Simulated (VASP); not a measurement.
Consider the following.

```xyz
2
Lattice="1.6585 -2.8726 -0.0166 1.6585 2.8726 -0.0166 -0.0516 0.0000 5.1622" Properties=species:S:1:pos:R:3 pbc="T T T"
Sc     1.6456     0.9575     1.2740
Sc     1.6198    -0.9575     3.8550
```

These are PBE GGA, VASP's PBE PAW potentials (set 64) (plane waves; VASP) values and carry that method's errors. Run with 480 eV cut-off, 12×12×8 Γ-centred mesh, first-order Methfessel-Paxton smearing of 0.10 eV, potentials Sc_sv.

Question: Estimate the energy per atom (σ→0), band gap (on the k-mesh) with the smallest direct gap where there is one.

Answer: 
```
Quantity                                                     Value
------------------------  ----------------------------------------
band gap (on the k-mesh)  none (metal, semimetal or under 0.01 eV)
energy per atom (σ→0)                               -6248 meV/atom
```

The absolute energy has meaning only against runs of the same code, potentials and settings.

The compound is Sc in the hcp structure. This cell was strained or had an atom moved on purpose.
